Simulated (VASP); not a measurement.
Consider the following.

```
CELL_PARAMETERS angstrom
      0.00000     3.35064     3.35064
      3.35064     0.00000     3.35064
      3.35064     3.35064     0.00000
ATOMIC_POSITIONS crystal
  K  0.00000 0.00000 0.00000
  Br 0.50000 0.50000 0.50000
```

Computed with PBE GGA, VASP's PBE PAW potentials (set 64) (plane waves; VASP). Settings: 480 eV cut-off, 6×6×6 Γ-centred mesh, Gaussian smearing of 0.050 eV, potentials K_sv Br.

Stress in GPa, positive for a compressed cell; the cube axes lie along x, y and z, and the ions stay on their sites.

```tsv
strain	σxx	σyy	σzz
none	0.05	0.05	0.05
εxx = +1.5 %, εyy = +1.5 %	-0.44	-0.44	-0.10
εxx = +1.5 %, εyy = +1.5 %, εzz = +1.5 %	-0.50	-0.50	-0.50
εyy = -1.0 %	0.10	0.38	0.10
εxx = -1.0 %, εyy = -1.0 %, εzz = -1.0 %	0.49	0.49	0.49
```

### Question
Fit C11 and C12 to these rows, and predict the stress for εxx = +3.0 %.

### Answer
Least squares on Δσ_i = −C11 ε_i − C12 (ε_j + ε_k) over all components shown gives C11 = 29 GPa and C12 = 5 GPa, and so σxx, σyy, σzz = -0.82, -0.09, -0.09 GPa. The run gave -0.70, -0.10, -0.10 GPa; the difference holds the non-linear terms and numerical noise.

Left out are shears, moved atoms, failed runs and, from the fit, strains over 2.5 %.

The compound is KBr in the rock salt structure.
